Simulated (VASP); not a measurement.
Method: PBE GGA with D3 dispersion (Becke-Johnson damping), VASP's PBE PAW potentials (set 64) (plane waves; VASP).

Input for VASP

INCAR:
```
# general
SYSTEM =PbO2
PREC   =Accurate
ENCUT  =520
LREAL  =F
LASPH  =T

# electronic loop
EDIFF  =1E-7
NELM   =100
ALGO   =Normal
LMAXMIX=4

# smearing
ISMEAR =-5

# functional
GGA    =PE
IVDW   =12

# ions
ISIF   =2

# output
LWAVE  =F
LCHARG =T
LORBIT =11
NEDOS  =601

# other
LEFG   =T
```

KPOINTS:
```
Automatic mesh
0
Gamma
5 5 7
0 0 0
```

**POSCAR**
```
PbO2
5.0265010
  0.9999999756   0.0000000000   0.0000000000
  0.0000000000   0.9999999756   0.0000000000
  0.0000000000   0.0000000000   0.6853157049
Pb O
2 4
direct
  0.0000000000   0.0000000000   0.0000000000
  0.5000000000   0.5000000000   0.5000000000
  0.3074212256   0.3074212256   1.0000000000
  0.8074212256   0.1925787744   0.5000000000
  0.1925787744   0.8074212256   0.5000000000
  0.6925787744   0.6925787744   0.0000000000
```

POTCAR, in this order: Pb_d O (PBE.64 set). Program: vasp_std.

Output of the run:

File OSZICAR:
```
       N       E                     dE             d eps       ncg     rms          rms(c)
DAV:   1     0.683944335401E+03    0.68394E+03   -0.26491E+04  1495   0.202E+03
DAV:   2     0.602798338616E+02   -0.62366E+03   -0.60305E+03  1600   0.552E+02
DAV:   3    -0.336180298332E+02   -0.93898E+02   -0.92079E+02  1946   0.230E+02
DAV:   4    -0.374165432826E+02   -0.37985E+01   -0.37868E+01  1853   0.511E+01
DAV:   5    -0.375444794281E+02   -0.12794E+00   -0.12791E+00  1980   0.888E+00    0.140E+01
DAV:   6    -0.318731947089E+02    0.56713E+01   -0.26213E+01  2288   0.564E+01    0.464E+00
DAV:   7    -0.318831033401E+02   -0.99086E-02   -0.17544E+00  1809   0.108E+01    0.277E+00
DAV:   8    -0.318796414476E+02    0.34619E-02   -0.49135E-01  2320   0.667E+00    0.122E+00
DAV:   9    -0.318493333765E+02    0.30308E-01   -0.12725E-01  2433   0.435E+00    0.136E-01
DAV:  10    -0.318511052904E+02   -0.17719E-02   -0.11057E-02  1663   0.617E-01    0.113E-01
DAV:  11    -0.318510694612E+02    0.35829E-04   -0.32565E-04  2341   0.204E-01    0.462E-02
DAV:  12    -0.318510495637E+02    0.19897E-04   -0.84315E-05  2148   0.606E-02    0.115E-02
DAV:  13    -0.318510489580E+02    0.60565E-06   -0.66561E-06  2119   0.229E-02    0.209E-03
DAV:  14    -0.318510489096E+02    0.48424E-07   -0.12264E-06  2099   0.176E-02    0.203E-03
DAV:  15    -0.318510489643E+02   -0.54715E-07   -0.16771E-07  1199   0.414E-03
   1 F= -.33093394E+02 E0= -.33093394E+02  d E =0.000000E+00
```

### OUTCAR
```
------------------------ aborting loop because EDIFF is reached ----------------------------------------
 Edisp (eV)   -1.24234
  FORCE on cell =-STRESS in cart. coord.  units (eV):
  Direction    XX          YY          ZZ          XY          YZ          ZX
  --------------------------------------------------------------------------------------
  Total       0.06350     0.06350    -0.00926     0.00000     0.00000     0.00000
  in kB       1.16893     1.16893    -0.17053     0.00000     0.00000     0.00000
  external pressure =        0.72 kB  Pullay stress =        0.00 kB
  volume of cell :       87.03
      direct lattice vectors                 reciprocal lattice vectors
     5.026500877  0.000000000  0.000000000     0.198945554  0.000000000  0.000000000
     0.000000000  5.026500877  0.000000000     0.000000000  0.198945554  0.000000000
     0.000000000  0.000000000  3.444740076     0.000000000  0.000000000  0.290297665
 POSITION                                       TOTAL-FORCE (eV/Angst)
 -----------------------------------------------------------------------------------
      0.00000      0.00000      0.00000         0.000000      0.000000      0.000000
      2.51325      2.51325      1.72237         0.000000      0.000000      0.000000
      1.54525      1.54525      0.00000         0.006456      0.006456     -0.000000
      4.05850      0.96800      1.72237         0.006456     -0.006456      0.000000
      0.96800      4.05850      1.72237        -0.006456      0.006456     -0.000000
      3.48125      3.48125      0.00000        -0.006456     -0.006456      0.000000
 -----------------------------------------------------------------------------------
    total drift:                               -0.000000      0.000000     -0.000000
  FREE ENERGIE OF THE ION-ELECTRON SYSTEM (eV)
  ---------------------------------------------------
  free  energy   TOTEN  =       -33.0933935689 eV

  energy  without entropy=      -33.0933935689  energy(sigma->0) =      -33.09339357

 total charge

# of ion       s       p       d       tot
------------------------------------------
    1        1.045   0.752  10.018  11.815
    2        1.045   0.752  10.018  11.815
    3        1.580   3.377   0.000   4.957
    4        1.580   3.377   0.000   4.957
    5        1.580   3.377   0.000   4.957
    6        1.580   3.377   0.000   4.957
--------------------------------------------------
tot          8.409  15.011  20.037  43.457

 Electric field gradients after diagonalization (V/A^2)
 (convention: |V_zz| > |V_xx| > |V_yy|)
----------------------------------------------------------------------
 ion       V_xx      V_yy      V_zz     asymmetry (V_yy - V_xx)/ V_zz
----------------------------------------------------------------------
   1    -108.753   -18.206   126.959       0.713
   2    -108.753   -18.206   126.959       0.713
   3      79.248    53.981  -133.229       0.190
   4      79.248    53.981  -133.229       0.190
   5      79.248    53.981  -133.229       0.190
   6      79.248    53.981  -133.229       0.190
```
(Selected blocks of OUTCAR.)

**OUTCAR**
```
 val. band max:        3.9198115304   @ k =   0.0000   0.0000   0.1429

 cond. band min:       4.0433930959   @ k =   0.0000   0.0000   0.0000


 Fermi energy:         3.9388815788

 k-point     1 :       0.0000    0.0000    0.0000
  band No.  band energies     occupation
      1     -14.1376      2.00000
      2     -14.0768      2.00000
      3     -12.4765      2.00000
      4     -12.4765      2.00000
      5     -11.5725      2.00000
      6     -11.3985      2.00000
      7     -11.3629      2.00000
      8     -11.3629      2.00000
      9     -11.2106      2.00000
     10     -11.1104      2.00000
     11     -11.0798      2.00000
     12     -11.0445      2.00000
     13     -11.0445      2.00000
     14      -9.0388      2.00000
     15      -4.0328      2.00000
     16       0.6909      2.00000
     17       0.7753      2.00000
     18       0.7753      2.00000
     19       1.8342      2.00000
     20       1.9797      2.00000
     21       2.2370      2.00000
     22       3.2207      2.00000
     23       3.3187      2.00000
     24       3.3187      2.00000
     25       3.3936      2.00000
     26       3.3936      2.00000
     27       4.0434      0.00000
     28       7.9649      0.00000
     29       9.7268      0.00000
     30       9.7268      0.00000
     31      13.5662      0.00000

 k-point     2 :       0.2000    0.0000    0.0000
  band No.  band energies     occupation
      1     -14.0400      2.00000
      2     -14.0113      2.00000
      3     -12.7985      2.00000
      4     -12.6769      2.00000
      5     -11.3582      2.00000
      6     -11.3580      2.00000
      7     -11.3438      2.00000
      8     -11.2758      2.00000
      9     -11.1952      2.00000
     10     -11.0903      2.00000
     11     -11.0505      2.00000
     12     -11.0501      2.00000
     13     -10.9803      2.00000
     14      -9.1911      2.00000
     15      -3.7823      2.00000
     16      -0.3513      2.00000
     17       0.8267      2.00000
...
```

Unless said otherwise, spin-orbit coupling is left out, though it shifts the bands of the heavy elements here.

The compound is PbO2 in the rutile structure. It was relaxed first. The band edges printed are only the extremes on the 5 5 7 mesh, so the small gap between them is an upper bound: a denser mesh can narrow it or close it altogether.
